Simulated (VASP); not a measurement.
LiSi2: relaxation of cell and atoms with PBE

Crystal: LiSi2.

```
CELL_PARAMETERS angstrom
3.63410 0.00000 0.00000
-1.81705 3.14723 0.00000
0.00000 0.00000 5.89063
ATOMIC_POSITIONS crystal
Li 0.00000 0.00000 0.25000
Li 0.00000 0.00000 0.75000
Si 0.66667 0.33333 0.06134
Si 0.33333 0.66667 0.56134
Si 0.66667 0.33333 0.43866
Si 0.33333 0.66667 0.93866
```

The cell was built by a generator and needn't be a form met in nature.

```yaml
Program: VASP 6.6.1
Task: relaxation of cell and atoms
Functional: PBE
Potentials_or_basis: VASP PAW PBE potentials, release 64 (Li_sv, Si)
Cutoff: 600 eV
k_mesh: 6 × 6 × 4
Occupations: gaussian, width 0.1 eV
Spin: no spin polarisation
Dipole_correction: no
Further_INCAR_settings: ALGO = Fast; EDIFF = 1e-06; IBRION = 2; EDIFFG = -0.04; NSW = 90; ISIF = 3
```

* Relaxed volume: 14.98 Å³/atom
* Relaxed cell: a = 4.275 Å, b = 4.275 Å, c = 5.680 Å, α = 90.00°, β = 90.00°, γ = 120.00°
* Space group after relaxing (to 0.05 Å): P6_3/mmc (No. 194)
* Energy gained by relaxing: 593.2 meV/atom
* Ionic steps: 12
* Pressure after relaxing: -0.2 GPa
* Largest force after relaxing: 0.016 eV/Å
* Band gap on the k mesh: none (metal or under the smearing width)

Forces on the atoms (eV/Å):
```
Li   0.000  0.000  0.000
Li   0.000  0.000  0.000
Si   0.000  0.000  0.016
Si   0.000  0.000  0.016
Si   0.000  0.000 -0.016
Si   0.000  0.000 -0.016
```

Stress tensor (GPa, compression positive):
```
-0.30  0.00  0.00
 0.00 -0.30  0.00
 0.00  0.00 -0.12
```

Step by step:
```tsv
step	energy change (eV)	largest force (eV/Å)	pressure (GPa)	volume (Å³)
1	0.0000	1.1007	45.38	67.37
2	-2.8757	0.0224	-4.76	103.35
3	-3.0622	0.1842	0.28	94.08
4	-3.0724	0.1616	-0.51	95.17
5	-3.1236	0.1987	-0.71	94.88
6	-3.3685	0.4119	-1.16	93.84
7	-3.2983	1.1834	0.09	90.90
8	-3.4550	0.6993	-1.09	92.74
9	-3.4983	0.5941	-0.99	92.18
10	-3.5359	0.2666	-0.52	90.44
11	-3.5544	0.1031	-0.39	90.15
12	-3.5595	0.0160	-0.24	89.89
```

Final structure:
```
CELL_PARAMETERS angstrom
4.27493 0.00000 0.00000
-2.13746 3.70220 0.00000
0.00000 0.00000 5.67990
ATOMIC_POSITIONS crystal
Li 0.00000 0.00000 0.25000
Li 0.00000 0.00000 0.75000
Si 0.66667 0.33333 0.03427
Si 0.33333 0.66667 0.53427
Si 0.66667 0.33333 0.46573
Si 0.33333 0.66667 0.96573
```

Levels at points of the mesh, in eV from the Fermi level:
```csv
k point,band 9,band 10,band 11,band 12,band 13,band 14
"(0.00, 0.00, 0.00)",-0.84,-0.84,-0.78,-0.78,0.02,1.08
"(0.50, 0.00, 0.00)",-3.16,-1.96,-1.87,0.26,1.58,3.66
"(0.00, 0.00, 0.50)",-2.31,-2.31,-1.01,-1.01,0.33,0.33
"(0.50, 0.00, 0.50)",-1.99,-1.99,-0.33,-0.33,1.63,1.63
```

Run time: 7.6 min on 1 thread of Intel(R) Xeon(R) 6975P-C (Granite Rapids) (shared host), peak memory 0.21 GiB.

Caveat: the cutoff is under 1.25 times the usual one of these potentials, so pressure, stress and relaxed cells hold a basis-set (Pulay) error; the volume moved by over 15 % at a fixed basis, so the end points are rough.
